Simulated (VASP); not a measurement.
Here is the system:

```xyz
4
Lattice="1.8734 -3.2448 0.0000 1.8734 3.2448 0.0000 0.0000 0.0000 5.5828" Properties=species:S:1:pos:R:3 pbc="T T T"
Mn     0.0000     0.0000     2.7914
Mn     0.0000     0.0000     0.0000
As     1.8734     1.0816     1.3957
As     1.8734    -1.0816     4.1871
```
Starting moments (μB, in the order of the record's atoms Mn Mn As As): 3.2 3.2 -0.1 -0.1.

Method: RPBE GGA, VASP's PBE PAW potentials (set 64) (plane waves; VASP). Numerical set-up: 520 eV cut-off, 11×11×6 Γ-centred mesh, tetrahedra with Blöchl corrections, potentials Mn_pv As.

The cores are frozen, which limits the accuracy of field gradients.

Problem. Give the principal components of the electric field gradient (V/Å²) and the asymmetry η at each nucleus.

Solution. 
```tsv
atom	Vxx	Vyy	Vzz	η
Mn1	21.1	21.0	-42.1	0.00
Mn2	21.1	21.0	-42.1	0.00
As3	-8.4	-8.4	16.9	0.00
As4	-8.4	-8.4	16.9	0.00
```

The compound is MnAs in the NiAs type structure. It was relaxed first.
